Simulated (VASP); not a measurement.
Elastic constants (GPa) of a crystal from PBE GGA, VASP's PBE PAW potentials (set 64) in VASP:

```csv
,xx,yy,zz,yz,xz,xy
xx,70.7,38.1,38.1,0.0,0.0,0.0
yy,38.1,70.7,38.1,0.0,0.0,0.0
zz,38.1,38.1,70.7,0.0,0.0,0.0
yz,0.0,0.0,0.0,32.7,0.0,0.0
xz,0.0,0.0,0.0,0.0,32.7,0.0
xy,0.0,0.0,0.0,0.0,0.0,32.7
```

### Question
Work out the Voigt, Reuss and Hill moduli, Young's modulus and Poisson's ratio.

### Answer
All eigenvalues are positive (smallest 32.6 GPa), so the crystal is elastically stable. K_V = (C11+C22+C33+2(C12+C13+C23))/9 = (212.1 + 2×114.3)/9 = 49.0 GPa; G_V = (212.1 − 114.3 + 3×98.1)/15 = 26.1 GPa. From the compliances, K_R = 49.0 GPa and G_R = 23.3 GPa. Hill: K = 49.0 GPa, G = 24.7 GPa, E = 9KG/(3K+G) = 63.5 GPa, ν = (3K−2G)/(2(3K+G)) = 0.284. K/G = 1.98, above Pugh's 1.75; universal anisotropy A^U = 0.61.

### Question
With a density of 5.32 g/cm³, what are the mean sound speeds?

### Answer
v_l = √((K+4G/3)/ρ) = 3.92 km/s and v_t = √(G/ρ) = 2.16 km/s. The crystal is InAs (zinc blende), cubic.

The compound is InAs in the zinc blende structure. It was relaxed first, which changed the volume by +6 %.
